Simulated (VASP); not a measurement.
Na$_{2}$S (antifluorite) is relaxed at rising pressure, each step from the one before. Symmetry mostly holds the structure type, and other phases were not tried. The mesh follows the cell, and a change of mesh leaves a small step in the series.

Consider the following.

```yaml
crystal:
  lattice:
    - [0.00000, 3.18908, 3.18908]
    - [3.18908, 0.00000, 3.18908]
    - [3.18908, 3.18908, 0.00000]
  atoms:
    - { symbol: Na, position: [0.25000, 0.25000, 0.25000] }
    - { symbol: Na, position: [0.75000, 0.75000, 0.75000] }
    - { symbol: S, position: [0.00000, 0.00000, 0.00000] }
```

These are LDA (Ceperley-Alder, Perdew-Zunger), VASP's LDA PAW potentials (set 64) (plane waves; VASP) values and carry that method's errors. Numerical set-up: 500 eV cut-off, 6×6×6 Γ-centred mesh, Gaussian smearing of 0.050 eV, potentials Na_pv S.

```json
[
 {"P (GPa)": "0", "V (Å³/atom)": "21.62", "H − H(0) (eV/atom)": "0.000", "space group": "Fm-3m", "k-mesh": "6×6×6"},
 {"P (GPa)": "5", "V (Å³/atom)": "19.37", "H − H(0) (eV/atom)": "0.637", "space group": "Fm-3m", "k-mesh": "6×6×6"},
 {"P (GPa)": "10", "V (Å³/atom)": "17.88", "H − H(0) (eV/atom)": "1.217", "space group": "Fm-3m", "k-mesh": "7×7×7"},
 {"P (GPa)": "20", "V (Å³/atom)": "16.01", "H − H(0) (eV/atom)": "2.269", "space group": "Fm-3m", "k-mesh": "7×7×7"},
 {"P (GPa)": "30", "V (Å³/atom)": "14.80", "H − H(0) (eV/atom)": "3.228", "space group": "Fm-3m", "k-mesh": "7×7×7"},
 {"P (GPa)": "45", "V (Å³/atom)": "13.52", "H − H(0) (eV/atom)": "4.550", "space group": "Fm-3m", "k-mesh": "7×7×7"}
]
```

Pressures at which the relaxation failed are left out.

The compound is Na2S in the antifluorite structure.
